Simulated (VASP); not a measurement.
Li2Se (antifluorite) relaxed at rising pressure, in one space group throughout; other phases were not tried. The pressures are those reached. Computed with PBEsol GGA, VASP's PBE PAW potentials (set 64) (plane waves; VASP).

```csv
P (GPa),V (Å³/atom),k-mesh
-0.11,17.555,7×7×7
4.92,15.655,7×7×7
10.02,14.425,7×7×7
20.08,12.850,7×7×7
30.07,11.817,7×7×7
```

A change of mesh leaves a small step in the series.

**Question.** Fit an equation of state and predict the volume at 44.99 GPa.

**Answer.** Least squares on the third-order Birch-Murnaghan form, P = (3B0/2)(y⁷ − y⁵)[1 + (3/4)(B′ − 4)(y² − 1)] with y = (V0/V)^(1/3), gives V0 = 17.500 Å³/atom, B0 = 36 GPa and B′ = 3.9, and so 10.745 Å³/atom. The run gave 10.742 Å³/atom, -0.0 % from the fit.

Pressures at which the relaxation failed are left out.

The compound is Li2Se in the antifluorite structure.
